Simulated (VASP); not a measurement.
# LuAl3 (Pm-3m) in VASP: a series of runs, part 2 of 2

VASP 6.6.1. Earlier steps stand in the parts before.

### 3 Single point, PBEsol (17.47 Å³/atom)

This run uses another cell than the first one, of 17.47 Å³/atom.

Input file INCAR:

```
SYSTEM = LuAl3
PREC = Accurate
ENCUT = 600
EDIFF = 1E-6
ISMEAR = 0
SIGMA = 0.05
LREAL = .False.
LASPH = .True.
NELM = 120
ALGO = Normal
ISIF = 2
LWAVE = .False.
LCHARG = .True.
GGA = PS
LELF = .True.
LVHAR = .True.
NBANDS = 25
GGA_COMPAT = .False.
```

Input file KPOINTS:

```
regular mesh
0
Gamma
  8 8 8
  0 0 0
```

Input file POSCAR:

```
LuAl3
1.0
    4.1190733501      0.0000000000      0.0000000000
    0.0000000000      4.1190733501      0.0000000000
    0.0000000000      0.0000000000      4.1190733501
Lu Al
1 3
Direct
    0.0000000000      0.0000000000      0.0000000000
    0.0000000000      0.5000000000      0.5000000000
    0.5000000000      0.5000000000      0.0000000000
    0.5000000000      0.0000000000      0.5000000000
```

Potentials or basis: VASP PAW PBE potentials, release 64 (Lu, Al).

Run with:

```bash
> cat potpaw_PBE.64/Lu/POTCAR potpaw_PBE.64/Al/POTCAR > POTCAR
> mpirun -np 1 vasp_std > vasp.out
```

OUTCAR:

```text
SYSTEM = LuAl3
   PREC = Accurate
   ENCUT = 600
   EDIFF = 1E-6
   ISMEAR = 0
   LREAL = .False.
   LASPH = .True.
   NELM = 120
   ISIF = 2
   GGA = PS

 ion  position               nearest neighbor table
   1  0.000  0.000  0.000-   2 2.91   3 2.91   4 2.91   2 2.91   4 2.91   2 2.91   3 2.91   2 2.91
                             3 2.91   4 2.91   4 2.91   3 2.91
   2  0.000  0.500  0.500-   1 2.91   3 2.91   4 2.91   1 2.91   3 2.91   1 2.91   4 2.91   1 2.91
                             3 2.91   4 2.91   3 2.91   4 2.91
   3  0.500  0.500  0.000-   1 2.91   2 2.91   4 2.91   2 2.91   4 2.91   1 2.91   4 2.91   4 2.91
                             1 2.91   2 2.91   2 2.91   1 2.91
   4  0.500  0.000  0.500-   1 2.91   2 2.91   3 2.91   1 2.91   3 2.91   2 2.91   3 2.91   3 2.91
                             1 2.91   2 2.91   1 2.91   2 2.91

  LATTYP: Found a simple cubic cell.
 ALAT       =     4.1190733501

  Lattice vectors:

 A1 = (   4.1190733501,   0.0000000000,   0.0000000000)
 A2 = (   0.0000000000,   4.1190733501,   0.0000000000)
 A3 = (   0.0000000000,   0.0000000000,   4.1190733501)

Analysis of symmetry for initial positions (statically):
=====================================================================
 Subroutine PRICEL returns:
 Original cell was already a primitive cell.
[... 179 lines left out ...]
 fundamental gap:      0.0154229131
 Fermi energy:         6.6039351351

 k-point     1 :       0.0000    0.0000    0.0000
  band No.  band energies     occupation
      1     -48.9692      2.00000
      2     -19.7167      2.00000
      3     -19.7167      2.00000
      4     -19.7167      2.00000
      5      -3.5158      2.00000
      6       2.0033      2.00000
[... 661 lines left out ...]
     24      11.7262      0.00000
     25      13.2517      0.00000

 [... further k-points ...]

------------------------ aborting loop because EDIFF is reached ----------------------------------------

  FORCE on cell =-STRESS in cart. coord.  units (eV):
  Direction    XX          YY          ZZ          XY          YZ          ZX
  --------------------------------------------------------------------------------------
  -------------------------------------------------------------------------------------
  Total        0.9416966      0.9416966      0.9416966      0.0000000      0.0000000      0.0000000
  in kB       21.5885270     21.5885270     21.5885270      0.0000000      0.0000000      0.0000000
  external PRESSURE =      21.5885270 kB  Pullay stress =       0.0000000 kB

 VOLUME and BASIS-vectors are now :
 -----------------------------------------------------------------------------
  energy-cutoff  :      600.00
  volume of cell :       69.89
      direct lattice vectors                 reciprocal lattice vectors
     4.119073350  0.000000000  0.000000000     0.242773050  0.000000000  0.000000000
     0.000000000  4.119073350  0.000000000     0.000000000  0.242773050  0.000000000
     0.000000000  0.000000000  4.119073350     0.000000000  0.000000000  0.242773050

 POSITION                                       TOTAL-FORCE (eV/Angst)
 -----------------------------------------------------------------------------------
      0.00000      0.00000      0.00000         0.000000      0.000000      0.000000
      0.00000      2.05954      2.05954         0.000000      0.000000      0.000000
      2.05954      2.05954      0.00000         0.000000      0.000000      0.000000
      2.05954      0.00000      2.05954         0.000000      0.000000      0.000000
 -----------------------------------------------------------------------------------
    total drift:                               -0.000000     -0.000000     -0.000000

  FREE ENERGIE OF THE ION-ELECTRON SYSTEM (eV)
  ---------------------------------------------------
  free  energy   TOTEN  =       -18.9368747054 eV

  energy  without entropy=      -18.9331885523  energy(sigma->0) =      -18.93503163
```

OSZICAR:

```text
N       E                     dE             d eps       ncg     rms          rms(c)
DAV:   1     0.160882290480E+03    0.16088E+03   -0.14512E+04  2327   0.417E+03
DAV:   2    -0.430533598118E+01   -0.16519E+03   -0.15692E+03  1942   0.485E+02
DAV:   3    -0.185988652967E+02   -0.14294E+02   -0.13930E+02  2110   0.880E+01
DAV:   4    -0.192536749511E+02   -0.65481E+00   -0.65116E+00  2526   0.163E+01
DAV:   5    -0.192709352372E+02   -0.17260E-01   -0.17247E-01  2282   0.258E+00    0.579E+00
DAV:   6    -0.190127410803E+02    0.25819E+00   -0.56859E-01  2493   0.226E+01    0.285E+00
DAV:   7    -0.189448225364E+02    0.67919E-01   -0.14658E-01  2619   0.454E+00    0.720E-01
DAV:   8    -0.189381716250E+02    0.66509E-02   -0.12640E-02  2967   0.147E+00    0.223E-01
DAV:   9    -0.189368977637E+02    0.12739E-02   -0.32031E-03  2840   0.518E-01    0.959E-02
DAV:  10    -0.189368872159E+02    0.10548E-04   -0.73026E-04  2596   0.547E-01    0.518E-02
DAV:  11    -0.189368748438E+02    0.12372E-04   -0.57971E-05  2644   0.184E-01    0.163E-02
DAV:  12    -0.189368745086E+02    0.33515E-06   -0.13785E-05  2761   0.789E-02    0.864E-03
DAV:  13    -0.189368747054E+02   -0.19684E-06   -0.38557E-06  2119   0.276E-02
   1 F= -.18936875E+02 E0= -.18935032E+02  d E =-.368615E-02
```

stdout:

```text
POSCAR found type information on POSCAR LuAl
 POSCAR found :  2 types and       4 ions
 scaLAPACK will be used
 -----------------------------------------------------------------------------
|                                                                             |
|                                                                             |
|     You enforced a specific xc type in the INCAR file but a different       |
|     I HOPE YOU KNOW WHAT YOU ARE DOING!                                     |
|                                                                             |
 -----------------------------------------------------------------------------

 LDA part: xc-table for (Slater+PW92), standard interpolation
 POSCAR, INCAR and KPOINTS ok, starting setup
 FFT: planning ... GRIDC
 FFT: planning ... GRID_SOFT
 FFT: planning ... GRID
 WAVECAR not read
 entering main loop
```

Wall time 43 s (1 thread of AMD EPYC 9R45 (Zen 5), shared host); peak memory 0.22 GiB.

What came out:

- Free energy: -18.9369 eV
- Pressure: 2.2 GPa
- Band gap on the k mesh: zero (bands 17 and 18 overlap by 3.25 eV)

Caveat: the PAW data sets were made with another functional, which shifts forces and pressure a little; spin-orbit coupling is left out, which moves the levels of the heavy elements.
